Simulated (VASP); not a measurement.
The system is HfO2.

```
CELL_PARAMETERS angstrom
0.00000 2.65000 2.65000
2.65000 0.00000 2.65000
2.65000 2.65000 0.00000
ATOMIC_POSITIONS crystal
Hf 0.00000 0.00000 0.00000
O 0.25000 0.25000 0.25000
O 0.75000 0.75000 0.75000
```

The cell was built by a generator and needn't be a form met in nature.

Base run:

```yaml
Program: VASP 6.6.1
Functional: PBE
Potentials_or_basis: VASP PAW PBE potentials, release 64 (Hf_pv, O)
Cutoff: 700 eV
k_mesh: 6 × 6 × 6
Occupations: gaussian, width 0.05 eV
Spin: no spin polarisation
```

Its results: band gap on the k mesh 3.44 eV, direct; pressure -25.3 GPa.

The run is repeated on the same cell with these changes: functional from PBE to PBEsol. What comes out?

Band gap on the k mesh 3.33 eV, direct; pressure -31.5 GPa.

PBEsol binds more tightly than PBE, so the same cell stands under less pressure.

Caveats: spin-orbit coupling is left out, which moves the levels of the heavy elements; so large a pressure means that the cell lies far from this level's equilibrium, or that cutoff or potentials fall short (some runs); the pressure on the cell as given is tens of GPa (some runs); the PAW data sets were made with another functional, which shifts forces and pressure a little (some runs).

A k mesh can miss the band edges.

Wall-clock times with 3 atoms in the input: PBEsol single point, 6.2 s; PBE single point, 7.1 s. They ran on one MPI rank of Intel Xeon 6975P-C (Granite Rapids). Launch command: `mpirun -np 1 vasp_std > vasp.out`. This isn't a like-for-like benchmark. The hosts were shared, so the times are rough.
